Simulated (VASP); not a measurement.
Computed with SCAN meta-GGA, VASP's PBE PAW potentials (set 64) (plane waves; VASP).

Input for VASP

INCAR:
```
ALGO  =  Normal
EDIFF  =  1E-6
EDIFFG  =  -0.01
ENCUT  =  520
IBRION  =  2
ISIF  =  3
ISMEAR  =  1
LASPH  =  .True.
LCHARG  =  .False.
LMAXMIX  =  4
LMIXTAU  =  .True.
LREAL  =  .False.
LWAVE  =  .False.
METAGGA  =  SCAN
NELM  =  100
NSW  =  60
PREC  =  Accurate
SIGMA  =  0.1
SYSTEM  =  GaSb
```

### KPOINTS
```
Automatic mesh
0
Gamma
9 9 9
0 0 0
```

File POSCAR:
```
GaSb
1.0
  0.0000000000   3.0602788531   3.0602788531
  3.0602788531   0.0000000000   3.0602788531
  3.0602788531   3.0602788531   0.0000000000
Ga Sb
1 1
Cart
  0.0000000000   0.0000000000   0.0000000000
  1.5301394265   1.5301394265   1.5301394265
```

POTCAR, in this order: Ga_d Sb (PBE.64 set). Program: vasp_std.

Unless said otherwise, spin-orbit coupling is left out, though it shifts the bands of the heavy elements here.

Predict the energy per atom (σ→0), band gap (on the k-mesh).

* **energy per atom (σ→0)**: -26.961 eV/atom
* **band gap (on the k-mesh)**: none (metal, semimetal or under 0.01 eV)

### OSZICAR
```
...
DAV:  23    -0.539211831688E+02   -0.77722E-04   -0.25141E-04   910   0.220E-01    0.201E-02
DAV:  24    -0.539211393392E+02    0.43830E-04   -0.80109E-05   910   0.112E-01    0.141E-02
DAV:  25    -0.539211372076E+02    0.21316E-05   -0.22968E-05   930   0.644E-02    0.111E-02
DAV:  26    -0.539211350028E+02    0.22048E-05   -0.10129E-05   965   0.403E-02    0.852E-03
DAV:  27    -0.539211316571E+02    0.33457E-05   -0.67312E-06   925   0.392E-02    0.615E-03
DAV:  28    -0.539211284849E+02    0.31722E-05   -0.29279E-06   910   0.200E-02    0.370E-03
DAV:  29    -0.539211281547E+02    0.33019E-06   -0.72889E-07   630   0.111E-02
   1 F= -.53921128E+02 E0= -.53921095E+02  d E =-.539211E+02
```

The compound is GaSb in the zinc blende structure. It was relaxed first. The start is the result of an earlier pass.
